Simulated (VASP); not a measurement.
Level of theory: LDA (Ceperley-Alder, Perdew-Zunger), VASP's LDA PAW potentials (set 64) (plane waves; VASP 6.6.1).

VASP input:

**POSCAR**
```
Sn
1
   -2.5855985954     2.5855985954     1.4037300399
    2.5855985954    -2.5855985954     1.4037300399
    2.5855985954     2.5855985954    -1.4037300399
Sn
2
Direct
  0.2500000000   0.7500000000   0.5000000000
  0.0000000000   0.0000000000   0.0000000000
```

### KPOINTS
```
Automatic mesh
0
Gamma
15 15 15
0 0 0
```

**INCAR**
```
# general
SYSTEM =Sn
PREC   =Accurate
ENCUT  =500
LREAL  =.FALSE.
LASPH  =.TRUE.

# electronic loop
EDIFF  =1E-6
NELM   =100
ALGO   =Normal
LMAXMIX=4

# smearing
ISMEAR =1
SIGMA  =0.1

# ions
IBRION =2
NSW    =40
ISIF   =3
EDIFFG =-0.02
PSTRESS=450

# output
LWAVE  =.FALSE.
LCHARG =.FALSE.
```

POTCAR, in this order: Sn_d (LDA.64 set). Program: vasp_std.

The run wrote:

**OUTCAR**
```
 ion  position               nearest neighbor table
   1  0.250  0.750  0.500-   2 2.68   2 2.68   2 2.68   2 2.68   2 3.33   2 3.33   2 3.33   2 3.33
  LATTYP: Found a body centered tetragonal cell.
 ALAT       =     5.1711971908
 C/A-ratio  =     0.5429033116
 Subroutine PRICEL returns:
 Original cell was already a primitive cell.
 Subroutine GETGRP returns: Found 16 space group operations
The static configuration has the point symmetry D_2d.
 The point group associated with its full space group is D_4h.
The dynamic configuration has the point symmetry D_2d.
 Subroutine INISYM returns: Found 16 space group operations
 Subroutine IBZKPT returns following result:
 Found    288 irreducible k-points:

 Following reciprocal coordinates:
            Coordinates               Weight
  0.000000  0.000000  0.000000      1.000000
  0.066667  0.000000 -0.000000      8.000000
  0.133333  0.000000 -0.000000      8.000000
  0.200000  0.000000  0.000000      8.000000
  0.266667  0.000000 -0.000000      8.000000
  0.333333  0.000000  0.000000      8.000000
  0.400000  0.000000 -0.000000      8.000000
  0.466667 -0.000000  0.000000      8.000000
...
```

File OSZICAR:
```
       N       E                     dE             d eps       ncg     rms          rms(c)
DAV:   1     0.199204917179E+03    0.19920E+03   -0.14667E+04 10644   0.270E+03
DAV:   2     0.871512781247E+01   -0.19049E+03   -0.18804E+03 10392   0.454E+02
DAV:   3    -0.717280355260E+01   -0.15888E+02   -0.15719E+02 11724   0.136E+02
DAV:   4    -0.760412057330E+01   -0.43132E+00   -0.43008E+00 12532   0.236E+01
DAV:   5    -0.761850906140E+01   -0.14388E-01   -0.14387E-01 14266   0.389E+00    0.475E+00
DAV:   6    -0.752024352881E+01    0.98266E-01   -0.48153E-02 13892   0.414E+00    0.260E+00
DAV:   7    -0.747070721650E+01    0.49536E-01   -0.37197E-02 13820   0.333E+00    0.173E-01
DAV:   8    -0.746934171524E+01    0.13655E-02   -0.33977E-03 13240   0.954E-01    0.358E-02
DAV:   9    -0.746933962544E+01    0.20898E-05   -0.78694E-05 14894   0.974E-02    0.195E-02
DAV:  10    -0.746933985280E+01   -0.22736E-06   -0.41623E-06 11470   0.242E-02
   1 F= 0.30737455E+01 E0= 0.30736824E+01  d E =0.307375E+01
       N       E                     dE             d eps       ncg     rms          rms(c)
DAV:   1    -0.745968356151E+01    0.96561E-02   -0.78528E-02 12672   0.303E+00    0.276E-01
DAV:   2    -0.745758939474E+01    0.20942E-02   -0.44208E-03 13032   0.122E+00    0.160E-01
DAV:   3    -0.745660655806E+01    0.98284E-03   -0.24634E-03 14524   0.816E-01    0.276E-02
DAV:   4    -0.745662179178E+01   -0.15234E-04   -0.34974E-04 11810   0.257E-01    0.132E-02
DAV:   5    -0.745662036577E+01    0.14260E-05   -0.10878E-05 15618   0.628E-02    0.412E-03
DAV:   6    -0.745662014516E+01    0.22062E-06   -0.85211E-07  5974   0.176E-02
   2 F= 0.30735475E+01 E0= 0.30735046E+01  d E =-.198011E-03
       N       E                     dE             d eps       ncg     rms          rms(c)
DAV:   1    -0.745848301357E+01   -0.18626E-02   -0.14938E-03 12694   0.421E-01    0.383E-02
DAV:   2    -0.745844254690E+01    0.40467E-04   -0.84192E-05 13120   0.170E-01    0.222E-02
DAV:   3    -0.745842364616E+01    0.18901E-04   -0.47300E-05 14510   0.113E-01    0.383E-03
DAV:   4    -0.745842392661E+01   -0.28045E-06   -0.66948E-06 10860   0.358E-02
   3 F= 0.30735436E+01 E0= 0.30735014E+01  d E =-.201869E-03
```

OUTCAR:
```
------------------------ aborting loop because EDIFF is reached ----------------------------------------
  FORCE on cell =-STRESS in cart. coord.  units (eV):
  Direction    XX          YY          ZZ          XY          YZ          ZX
  --------------------------------------------------------------------------------------
  Total       10.5711629     10.5711629     10.5553384      0.0000000      0.0000000      0.0000000
  in kB      451.6747011    451.6747011    450.9985649      0.0000000      0.0000000      0.0000000
  external PRESSURE =       1.4493224 kB  Pullay stress =     450.0000000 kB
  volume of cell :       37.50
      direct lattice vectors                 reciprocal lattice vectors
    -2.587593009  2.587593009  1.400089028     0.000000000  0.193229769  0.357120147
     2.587593009 -2.587593009  1.400089028     0.193229769  0.000000000  0.357120147
     2.587593009  2.587593009 -1.400089028     0.193229769  0.193229769  0.000000000
 POSITION                                       TOTAL-FORCE (eV/Angst)
 -----------------------------------------------------------------------------------
      2.58759      0.00000      0.70004         0.000000     -0.000000     -0.000000
      0.00000     -0.00000      0.00000        -0.000000      0.000000      0.000000
 -----------------------------------------------------------------------------------
    total drift:                                0.000000     -0.000000      0.000000
  FREE ENERGIE OF THE ION-ELECTRON SYSTEM (eV)
  ---------------------------------------------------
  free  energy   TOTEN  =        -7.4584239266 eV

  energy  without entropy=       -7.4585506681  energy(sigma->0) =       -7.45846617
  enthalpy is  TOTEN    =         3.0735436448 eV   P V=       10.5319675714

 reached required accuracy - stopping structural energy minimisation
```
(Selected blocks of OUTCAR.)

### CONTCAR
```
Sn
   1.00000000000000
    -2.5875930087232009    2.5875930087232009    1.4000890284959517
     2.5875930087232009   -2.5875930087232009    1.4000890284959517
     2.5875930087232009    2.5875930087232009   -1.4000890284959517
  Sn
     2
Direct
     0.2500000000000000    0.7500000000000000    0.5000000000000000
     0.0000000000000000    0.0000000000000000    0.0000000000000000
```

### OUTCAR
```
 val. band max:       13.3160981350   @ k =  -0.4667   0.4667   0.0000

 cond. band min:      13.3299308120   @ k =  -0.1333  -0.4667   0.0667


 Fermi energy:        13.3214213425

 k-point     1 :       0.0000    0.0000    0.0000
  band No.  band energies     occupation
      1      -9.3268      2.00000
      2      -9.0868      2.00000
      3      -9.0570      2.00000
      4      -8.9894      2.00000
      5      -8.4881      2.00000
      6      -8.4881      2.00000
      7      -8.4637      2.00000
      8      -8.4637      2.00000
      9      -8.2336      2.00000
     10      -7.9714      2.00000
     11      -1.2667      2.00000
     12      10.0387      2.00000
     13      10.0387      2.00000
     14      10.7327      2.00000
     15      15.7019      0.00000
     16      21.1946      0.00000
     17      21.1946      0.00000
     18      23.1152      0.00000

 k-point     2 :       0.0667    0.0000   -0.0000
  band No.  band energies     occupation
      1      -9.3194      2.00000
      2      -9.0616      2.00000
      3      -9.0457      2.00000
      4      -8.9562      2.00000
      5      -8.5168      2.00000
      6      -8.5143      2.00000
      7      -8.4609      2.00000
      8      -8.4599      2.00000
      9      -8.2382      2.00000
     10      -7.9804      2.00000
     11      -1.1461      2.00000
     12       9.6017      2.00000
     13      10.0530      2.00000
     14      11.3996      2.00000
     15      15.8911      0.00000
     16      20.8001      0.00000
     17      21.2635      0.00000
     18      21.7775      0.00000

 k-point     3 :       0.1333    0.0000   -0.0000
  band No.  band energies     occupation
      1      -9.2964      2.00000
      2      -9.0138      2.00000
      3      -8.9933      2.00000
      4      -8.8689      2.00000
      5      -8.5753      2.00000
      6      -8.5539      2.00000
      7      -8.4771      2.00000
      8      -8.4750      2.00000
      9      -8.2518      2.00000
...
```

Unless said otherwise, spin-orbit coupling is left out, though it shifts the bands of the heavy elements here.

The crystal is Sn in the beta structure. This run relaxes it under an external pressure of 45 GPa, where real tin has already left this structure for a denser one, so the cell is hypothetical. It is a metal: the printed valence maximum and conduction minimum are only the mesh's levels next to the Fermi energy, not the edges of a gap. Symmetry was kept, so distortions that lower it aren't found.
